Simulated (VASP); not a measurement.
Computed with vdW-DF2, VASP's PBE PAW potentials (set 64) (plane waves; VASP).

VASP ran on this input.

**INCAR**
```
SYSTEM = KCl
PREC = Accurate
ENCUT = 520
EDIFF = 1E-7
NELM = 100
ALGO = Normal
LREAL = .FALSE.
LASPH = .TRUE.
ISMEAR = 0
SIGMA = 0.05
GGA = ML
ZAB_VDW = -1.8867
LUSE_VDW = .TRUE.
AGGAC = 0.0
LWAVE = .FALSE.
LCHARG = .FALSE.
ISIF = 2
```

POSCAR:
```
KCl
1
    0.0000000000     3.2021585063     3.2021585063
    3.2021585063     0.0000000000     3.2021585063
    3.2021585063     3.2021585063     0.0000000000
K Cl
1 1
Direct
  0.0000000000   0.0000000000   0.0000000000
  0.5000000000   0.5000000000   0.5000000000
```

File KPOINTS:
```
Automatic mesh
0
Gamma
7 7 7
0 0 0
```

POTCAR, in this order: K_sv Cl (PBE.64 set). Program: vasp_std.

### Question
Estimate the energy per atom (σ→0), band gap (on the k-mesh).

### Answer

The energy per atom (σ→0) is -1.731 eV/atom and the band gap (on the k-mesh) is 4.68 eV.

### OSZICAR
```
...
DAV:   7    -0.347317484888E+01    0.49180E-01   -0.14469E-01   608   0.256E+00    0.180E+00
DAV:   8    -0.346309048171E+01    0.10084E-01   -0.27727E-02   656   0.151E+00    0.187E-01
DAV:   9    -0.346291084695E+01    0.17963E-03   -0.18190E-03   644   0.298E-01    0.899E-02
DAV:  10    -0.346287574310E+01    0.35104E-04   -0.50115E-04   584   0.207E-01    0.284E-02
DAV:  11    -0.346287561572E+01    0.12738E-06   -0.34759E-05   720   0.464E-02    0.109E-02
DAV:  12    -0.346287590426E+01   -0.28854E-06   -0.47174E-06   600   0.166E-02    0.734E-03
DAV:  13    -0.346287598504E+01   -0.80778E-07   -0.87983E-07   616   0.995E-03
   1 F= -.34628760E+01 E0= -.34628760E+01  d E =-.244885E-20
```

The compound is KCl in the rock salt structure. This cell is one point of a volume scan, at 1.03 of the reference volume.
